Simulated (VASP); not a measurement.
Method: PBEsol GGA, VASP's PBE PAW potentials (set 64) (plane waves; VASP).

The input files of a VASP run:

### POSCAR
```
SrSnO3
4.06420
  1.0000000828   0.0000000000   0.0000000000
  0.0000000000   1.0000000828   0.0000000000
  0.0000000000   0.0000000000   1.0000000828
Sr Sn O
1 1 3
Cart
  0.5000000414   0.5000000414   0.5000000414
  0.0000000000   0.0000000000   0.0000000000
  0.5000000414   0.0000000000   0.0000000000
  0.0000000000   0.5000000414   0.0000000000
  0.0000000000   0.0000000000   0.5000000414
```

**INCAR**
```
ISIF = 2
LORBIT = 11   ! lm-projected
LMAXMIX = 4
ISMEAR = -5   ! tetrahedra, Bloechl
GGA = PS   ! PBEsol
LASPH = T
LWAVE = F
ALGO = Normal   ! blocked Davidson
SYSTEM = SrSnO3
ENCUT = 520   ! plane-wave cut-off (eV)
NEDOS = 601
EDIFF = 1E-7   ! SCF stop (eV)
LCHARG = T
PREC = Accurate
LREAL = F
NELM = 100
```

### KPOINTS
```
K-points
0
gamma
 6 6 6
0 0 0
```

POTCAR, in this order: Sr_sv Sn_d O (PBE.64 set). Program: vasp_std.

What VASP printed:

OUTCAR:
```
 ion  position               nearest neighbor table
   1  0.500  0.500  0.500-   3 2.87   4 2.87   5 2.87   3 2.87   4 2.87   3 2.87   5 2.87   3 2.87
                             4 2.87   5 2.87   4 2.87   5 2.87   2 3.52   2 3.52   2 3.52   2 3.52
   2  0.000  0.000  0.000-   3 2.03   4 2.03   5 2.03   5 2.03   4 2.03   3 2.03   1 3.52   1 3.52
                             1 3.52   1 3.52   1 3.52   1 3.52   1 3.52   1 3.52
   3  0.500  0.000  0.000-   2 2.03   2 2.03   1 2.87   1 2.87   1 2.87   1 2.87
   4  0.000  0.500  0.000-   2 2.03   2 2.03   1 2.87   1 2.87   1 2.87   1 2.87
   5  0.000  0.000  0.500-   2 2.03   2 2.03   1 2.87   1 2.87   1 2.87   1 2.87
  LATTYP: Found a simple cubic cell.
 ALAT       =     4.0642003367
 Subroutine PRICEL returns:
 Original cell was already a primitive cell.
 Subroutine GETGRP returns: Found 48 space group operations
The static configuration has the point symmetry O_h .
The dynamic configuration has the point symmetry O_h .
 Subroutine INISYM returns: Found 48 space group operations
 Subroutine IBZKPT returns following result:
 Found     20 irreducible k-points:

 Following reciprocal coordinates:
            Coordinates               Weight
  0.000000  0.000000  0.000000      1.000000
  0.166667  0.000000  0.000000      6.000000
  0.333333  0.000000  0.000000      6.000000
  0.500000  0.000000  0.000000      3.000000
  0.166667  0.166667  0.000000     12.000000
  0.333333  0.166667  0.000000     24.000000
  0.500000  0.166667  0.000000     12.000000
  0.333333  0.333333  0.000000     12.000000
  0.500000  0.333333  0.000000     12.000000
  0.500000  0.500000  0.000000      3.000000
  0.166667  0.166667  0.166667      8.000000
  0.333333  0.166667  0.166667     24.000000
  0.500000  0.166667  0.166667     12.000000
  0.333333  0.333333  0.166667     24.000000
  0.500000  0.333333  0.166667     24.000000
  0.500000  0.500000  0.166667      6.000000
  0.333333  0.333333  0.333333      8.000000
  0.500000  0.333333  0.333333     12.000000
  0.500000  0.500000  0.333333      6.000000
  0.500000  0.500000  0.500000      1.000000
   k-points           NKPTS =     20   k-points in BZ     NKDIM =     20   number of bands    NBANDS=     25
   number of dos      NEDOS =    601   number of ions     NIONS =      5
   total plane-waves  NPLWV =  27000
   dimension x,y,z NGX =    30 NGY =   30 NGZ =   30
   dimension x,y,z NGXF=    60 NGYF=   60 NGZF=   60
   ions per type =               1   1   3
   PREC   = accura    normal or accurate (medium, high low for compatibility)
   ISTART =      0    job   : 0-new  1-cont  2-samecut
   ICHARG =      2    charge: 1-file 2-atom 10-const
   ISPIN  =      1    spin polarized calculation?
   LNONCOLLINEAR =      F non collinear calculations
   LSORBIT =      F    spin-orbit coupling
   INIWAV =      1    electr: 0-lowe 1-rand  2-diag
   ENCUT  =  520.0 eV  38.22 Ry    6.18 a.u.   7.56  7.56  7.56*2*pi/ulx,y,z
   NELM   =    100;   NELMIN=  2; NELMDL= -5     # of ELM steps
   EDIFF  = 0.1E-06   stopping-criterion for ELM
   LREAL  =      F    real-space projection
   NLSPLINE    = F    spline interpolate recip. space projectors
   LMAXMIX     =    4 max onsite mixed and CHGCAR
   VOSKOWN=      0    Vosko Wilk Nusair interpolation
   EDIFFG = 0.1E-05   stopping-criterion for IOM
   NSW    =      0    number of steps for IOM
   NBLOCK =      1;   KBLOCK =      1    inner block; outer block
   IBRION =     -1    ionic relax: 0-MD 1-quasi-New 2-CG
   NFREE  =      0    steps in history (QN), initial steepest desc. (CG)
   ISIF   =      2    stress and relaxation
   ISYM   =      2    0-nonsym 1-usesym 2-fastsym
   TEIN   =    0.0    initial temperature
   TEBEG  =    0.0;   TEEND  =   0.0 temperature during run
   SMASS  =  -3.00    Nose mass-parameter (am)
   PSTRESS=    0.0 pullay stress
   NELECT =      42.0000    total number of electrons
   EFERMI =   0.00;   METHOD = LEGACY
   ISMEAR =    -5;   SIGMA  =   0.20  broadening in eV -4-tet -1-fermi 0-gaus
...
```

File OSZICAR:
```
       N       E                     dE             d eps       ncg     rms          rms(c)
DAV:   1     0.447064809702E+03    0.44706E+03   -0.21835E+04  1040   0.220E+03
DAV:   2     0.115397316243E+02   -0.43553E+03   -0.42559E+03  1170   0.557E+02
DAV:   3    -0.350422755095E+02   -0.46582E+02   -0.46261E+02  1288   0.167E+02
DAV:   4    -0.371615234848E+02   -0.21192E+01   -0.21153E+01  1589   0.319E+01
DAV:   5    -0.372132467445E+02   -0.51723E-01   -0.51690E-01  1479   0.371E+00    0.161E+01
DAV:   6    -0.330378660476E+02    0.41754E+01   -0.22293E+01  1449   0.595E+01    0.123E+01
DAV:   7    -0.330659746931E+02   -0.28109E-01   -0.15190E+00  1176   0.752E+00    0.730E+00
DAV:   8    -0.330297115975E+02    0.36263E-01   -0.36336E-01  1353   0.439E+00    0.930E-01
DAV:   9    -0.330124127885E+02    0.17299E-01   -0.12168E-01  1472   0.322E+00    0.201E-01
DAV:  10    -0.330130826084E+02   -0.66982E-03   -0.61484E-03  1281   0.592E-01    0.850E-02
DAV:  11    -0.330131815428E+02   -0.98934E-04   -0.28560E-04  1496   0.110E-01    0.360E-02
DAV:  12    -0.330131710141E+02    0.10529E-04   -0.11922E-04  1458   0.804E-02    0.109E-02
DAV:  13    -0.330131702238E+02    0.79028E-06   -0.76631E-06  1512   0.309E-02    0.545E-03
DAV:  14    -0.330131701636E+02    0.60252E-07   -0.65624E-07  1286   0.658E-03
   1 F= -.33013170E+02 E0= -.33013170E+02  d E =0.000000E+00
```

OUTCAR:
```
------------------------ aborting loop because EDIFF is reached ----------------------------------------
  FORCE on cell =-STRESS in cart. coord.  units (eV):
  Direction    XX          YY          ZZ          XY          YZ          ZX
  --------------------------------------------------------------------------------------
  Total       -0.0128333     -0.0128333     -0.0128333     -0.0000000      0.0000000     -0.0000000
  in kB       -0.3062838     -0.3062838     -0.3062838     -0.0000000      0.0000000     -0.0000000
  external PRESSURE =      -0.3062838 kB  Pullay stress =       0.0000000 kB
  volume of cell :       67.13
      direct lattice vectors                 reciprocal lattice vectors
     4.064200337  0.000000000  0.000000000     0.246050863  0.000000000  0.000000000
     0.000000000  4.064200337  0.000000000     0.000000000  0.246050863  0.000000000
     0.000000000  0.000000000  4.064200337     0.000000000  0.000000000  0.246050863
 POSITION                                       TOTAL-FORCE (eV/Angst)
 -----------------------------------------------------------------------------------
      2.03210      2.03210      2.03210         0.000000      0.000000      0.000000
      0.00000      0.00000      0.00000         0.000000      0.000000      0.000000
      2.03210      0.00000      0.00000         0.000000      0.000000      0.000000
      0.00000      2.03210      0.00000         0.000000      0.000000      0.000000
      0.00000      0.00000      2.03210         0.000000      0.000000      0.000000
 -----------------------------------------------------------------------------------
    total drift:                                0.000000     -0.000000      0.000000
  FREE ENERGIE OF THE ION-ELECTRON SYSTEM (eV)
  ---------------------------------------------------
  free  energy   TOTEN  =       -33.0131701636 eV

  energy  without entropy=      -33.0131701636  energy(sigma->0) =      -33.01317016

 total charge

# of ion       s       p       d       tot
------------------------------------------
    1        1.994   5.745   0.170   7.909
    2        0.877   1.157  10.446  12.481
    3        1.551   3.478   0.000   5.029
    4        1.551   3.478   0.000   5.029
    5        1.551   3.478   0.000   5.029
--------------------------------------------------
tot          7.525  17.336  10.617  35.478
```
(Selected blocks of OUTCAR.)

The structure comes from a computed database's SrSnO3 entry (Pm-3m); how it stands against other phases isn't given here. It was relaxed first.
